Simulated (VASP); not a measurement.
These are PBE GGA, VASP's PBE PAW potentials (set 64) (plane waves; VASP) values and carry that method's errors.

VASP ran on this input.

**INCAR**
```
ALGO = Normal
EDIFF = 1E-7
ENCUT = 480
GGA = PE
ISIF = 2
ISMEAR = 1
LASPH = .TRUE.
LCHARG = .FALSE.
LMAXMIX = 4
LREAL = .FALSE.
LWAVE = .FALSE.
NELM = 100
PREC = Accurate
SIGMA = 0.1
SYSTEM = Cd
```

**POSCAR**
```
Cd
1
    1.4965650857    -2.5921270655    -0.0000000000
    1.4965650857     2.5921270655     0.0000000000
    0.0000000000     0.0000000000     5.8510063721
Cd
2
Direct
  0.3333330000   0.6666670000   0.2500000000
  0.6666670000   0.3333330000   0.7500000000
```

KPOINTS:
```
Automatic mesh
0
Gamma
14 14 6
0 0 0
```

POTCAR, in this order: Cd (PBE.64 set). Program: vasp_std.

Output of the run:

File OUTCAR:
```
 ion  position               nearest neighbor table
   1  0.333  0.667  0.250-   2 3.40   2 3.40   2 3.40   2 3.40   2 3.40   2 3.40
   2  0.667  0.333  0.750-   1 3.40   1 3.40   1 3.40   1 3.40   1 3.40   1 3.40
  LATTYP: Found a hexagonal cell.
 ALAT       =     2.9931304314
 C/A-ratio  =     1.9548116950
 Subroutine PRICEL returns:
 Original cell was already a primitive cell.
 Subroutine GETGRP returns: Found 24 space group operations
The static configuration has the point symmetry D_3d.
 The point group associated with its full space group is D_6h.
The dynamic configuration has the point symmetry D_3d.
 Subroutine INISYM returns: Found 24 space group operations
 Subroutine IBZKPT returns following result:
 Found     96 irreducible k-points:

 Following reciprocal coordinates:
            Coordinates               Weight
  0.000000  0.000000  0.000000      1.000000
  0.071429  0.000000  0.000000      6.000000
  0.142857  0.000000  0.000000      6.000000
  0.214286  0.000000  0.000000      6.000000
  0.285714  0.000000  0.000000      6.000000
  0.357143  0.000000  0.000000      6.000000
  0.428571  0.000000  0.000000      6.000000
...
```

**OSZICAR**
```
       N       E                     dE             d eps       ncg     rms          rms(c)
DAV:   1     0.158489296125E+03    0.15849E+03   -0.12833E+04  3080   0.141E+03
DAV:   2     0.167312850376E+01   -0.15682E+03   -0.15331E+03  3160   0.361E+02
DAV:   3    -0.156716638207E+01   -0.32403E+01   -0.32374E+01  3760   0.623E+01
DAV:   4    -0.157087889871E+01   -0.37125E-02   -0.37125E-02  3512   0.186E+00
DAV:   5    -0.157089009239E+01   -0.11194E-04   -0.11194E-04  3880   0.936E-02    0.407E+00
DAV:   6    -0.148159547936E+01    0.89295E-01   -0.27310E-01  3248   0.665E+00    0.328E+00
DAV:   7    -0.147814212554E+01    0.34534E-02   -0.28396E-02  3496   0.172E+00    0.161E+00
DAV:   8    -0.147869152723E+01   -0.54940E-03   -0.34064E-03  3336   0.817E-01    0.887E-02
DAV:   9    -0.147874063294E+01   -0.49106E-04   -0.36241E-05  3960   0.702E-02    0.348E-02
DAV:  10    -0.147878046241E+01   -0.39829E-04   -0.36604E-05  3352   0.684E-02    0.386E-03
DAV:  11    -0.147878037826E+01    0.84151E-07   -0.27660E-08  3032   0.164E-03
   1 F= -.14787804E+01 E0= -.14787717E+01  d E =-.258947E-04
```

### OUTCAR
```
------------------------ aborting loop because EDIFF is reached ----------------------------------------
  FORCE on cell =-STRESS in cart. coord.  units (eV):
  Direction    XX          YY          ZZ          XY          YZ          ZX
  --------------------------------------------------------------------------------------
  Total        0.2664821      0.2664822      0.3310446     -0.0000000      0.0000000      0.0000000
  in kB        9.4051595      9.4051617     11.6838125     -0.0000000      0.0000000      0.0000000
  external PRESSURE =      10.1647113 kB  Pullay stress =       0.0000000 kB
  volume of cell :       45.40
      direct lattice vectors                 reciprocal lattice vectors
     1.496565086 -2.592127066  0.000000000     0.334098400 -0.192891779  0.000000000
     1.496565086  2.592127066  0.000000000     0.334098400  0.192891779  0.000000000
     0.000000000  0.000000000  5.851006372     0.000000000  0.000000000  0.170910769
 POSITION                                       TOTAL-FORCE (eV/Angst)
 -----------------------------------------------------------------------------------
      1.49657      0.86404      1.46275         0.000000      0.000000      0.000000
      1.49657     -0.86404      4.38825        -0.000000     -0.000000      0.000000
 -----------------------------------------------------------------------------------
    total drift:                               -0.000000      0.000201      0.000001
  FREE ENERGIE OF THE ION-ELECTRON SYSTEM (eV)
  ---------------------------------------------------
  free  energy   TOTEN  =        -1.4787803783 eV

  energy  without entropy=       -1.4787544835  energy(sigma->0) =       -1.47877175
```
(Selected blocks of OUTCAR.)

**OUTCAR**
```
 val. band max:        2.6507786544   @ k =   0.3571   0.2143   0.0000

 cond. band min:       2.6902700550   @ k =   0.3571   0.2143   0.3333


 Fermi energy:         2.6613631328

 k-point     1 :       0.0000    0.0000    0.0000
  band No.  band energies     occupation
      1      -7.1219      2.00000
      2      -6.9289      2.00000
      3      -6.5423      2.00000
      4      -6.5423      2.00000
      5      -6.5048      2.00000
      6      -6.5048      2.00000
      7      -6.0121      2.00000
      8      -6.0121      2.00000
      9      -5.8841      2.00000
     10      -5.8257      2.00000
     11      -5.8257      2.00000
     12      -0.7972      2.00000
     13      -0.2961      2.00000
     14      11.9947      0.00000
     15      16.1763      0.00000
     16      17.1899      0.00000

 k-point     2 :       0.0714    0.0000    0.0000
  band No.  band energies     occupation
      1      -7.0703      2.00000
      2      -6.8821      2.00000
      3      -6.5608      2.00000
      4      -6.5224      2.00000
      5      -6.4967      2.00000
      6      -6.4604      2.00000
      7      -6.0497      2.00000
      8      -6.0266      2.00000
      9      -5.8875      2.00000
     10      -5.8263      2.00000
     11      -5.7751      2.00000
     12      -0.7203      2.00000
     13      -0.1063      2.00000
     14      12.1577      0.00000
     15      15.4268      0.00000
     16      16.1938      0.00000

 k-point     3 :       0.1429    0.0000    0.0000
  band No.  band energies     occupation
      1      -6.9613      2.00000
      2      -6.7917      2.00000
      3      -6.6069      2.00000
      4      -6.5305      2.00000
      5      -6.3669      2.00000
      6      -6.3342      2.00000
      7      -6.1705      2.00000
      8      -6.0651      2.00000
      9      -6.0274      2.00000
     10      -5.8301      2.00000
     11      -5.4130      2.00000
     12      -0.4757      2.00000
     13       0.4315      2.00000
...
```

The compound is Cd in the hcp structure. It was relaxed first, which changed the volume by +5 %, but a pressure of about 10 kB is left in this run, so the cell is not at the equilibrium volume of these settings. Cd is a metal: the band edges printed are only the mesh's nearest levels below and above the Fermi energy, not a gap.
